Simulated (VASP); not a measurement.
## Cd2Ni: density of states with PBE+rVV10+U

Crystal: Cd2Ni.

```
CELL_PARAMETERS angstrom
2.31731 1.33790 3.53338
-2.31731 1.33790 3.53338
0.00000 -2.67580 3.53338
ATOMIC_POSITIONS crystal
Cd 0.05957 0.05957 0.05957
Cd 0.37645 0.37645 0.37645
Ni 0.77032 0.77032 0.77032
```

The cell was built by a generator and needn't be a form met in nature.

The cell isn't the ideal one: volume scaled by 1.08.

```
Program                 : VASP 6.6.1
Task                    : density of states
Functional              : PBE
Dispersion              : rVV10
Potentials or basis     : VASP PAW PBE potentials, release 64 (Cd, Ni)
Cutoff                  : 520 eV
k mesh                  : 7 × 7 × 7
Occupations             : gaussian, width 0.1 eV
Spin                    : collinear spin, ferromagnetic start
Starting moments        : [0.0, 0.0, 1.0] μB
Hubbard terms           : Ni d U = 3 eV
k mesh for the DOS      : 11 × 11 × 11
Occupations for the DOS : tetrahedron
Further INCAR settings  : ALGO = Normal; EDIFF = 1e-06
```

The net moment is 0.00 μB per cell. The valence electrons inside the program's atomic spheres are Cd 10.38, 10.36; Ni 9.17.

Levels at points of the mesh, in eV from the Fermi level:
Spin up:
```csv
k point,band 14,band 15,band 16,band 17,band 18,band 19,band 20,band 21
"(0.00, 0.00, 0.00)",-1.00,-0.91,-0.91,4.59,4.59,4.99,5.11,5.28
```
Spin down:
| k point | band 14 | band 15 | band 16 | band 17 | band 18 | band 19 | band 20 | band 21 |
| --- | --- | --- | --- | --- | --- | --- | --- | --- |
| (0.00, 0.00, 0.00) | -1.00 | -0.91 | -0.91 | 4.59 | 4.59 | 4.99 | 5.11 | 5.28 |

States per cell in windows of 1 eV (zero at the Fermi level; states under -8 eV left out):
```
from (eV)    up  down  Ni3_d_down  Ni3_d_up  Cd2_d_down  Cd2_d_up  Cd1_d_down  Cd1_d_up
     -8.0  1.20  1.20        0.00      0.00        0.57      0.57        0.56      0.56
     -7.0  0.17  0.17        0.00      0.00        0.01      0.01        0.01      0.01
     -6.0  0.31  0.31        0.00      0.00        0.01      0.01        0.01      0.01
     -5.0  0.41  0.41        0.01      0.01        0.01      0.01        0.01      0.01
     -4.0  0.41  0.41        0.04      0.04        0.01      0.01        0.01      0.01
     -3.0  0.49  0.49        0.14      0.14        0.01      0.01        0.01      0.01
     -2.0  2.18  2.18        1.54      1.54        0.02      0.02        0.02      0.02
     -1.0  3.34  3.35        2.80      2.80        0.02      0.02        0.03      0.03
      0.0  0.66  0.66        0.20      0.20        0.01      0.01        0.01      0.01
      1.0  0.57  0.57        0.10      0.10        0.01      0.01        0.01      0.01
      2.0  0.44  0.44        0.05      0.05        0.01      0.01        0.01      0.01
      3.0  0.56  0.56        0.05      0.05        0.02      0.02        0.02      0.02
      4.0  0.81  0.81        0.04      0.04        0.02      0.02        0.03      0.03
      5.0  0.55  0.55        0.03      0.03        0.02      0.02        0.02      0.02
      6.0  0.56  0.56        0.03      0.03        0.02      0.02        0.02      0.02
      7.0  0.50  0.50        0.03      0.03        0.02      0.02        0.02      0.02
```

Eigenvalues of the final occupation matrices:
| site | spin | trace | eigenvalues |
| --- | --- | --- | --- |
| site 3 d | 1 | 4.31 | 0.84 0.84 0.88 0.88 0.88 |
| site 3 d | 2 | 4.31 | 0.84 0.84 0.88 0.88 0.88 |

Wall time 5.8 min on 1 thread of Intel(R) Xeon(R) Platinum 8259CL CPU @ 2.50GHz (Skylake/Cascade Lake), on a shared host, peak memory 0.66 GiB.

Caveat: the U is typed as a test and isn't derived for this compound. The state reached can hang on the start; a lower one may exist.
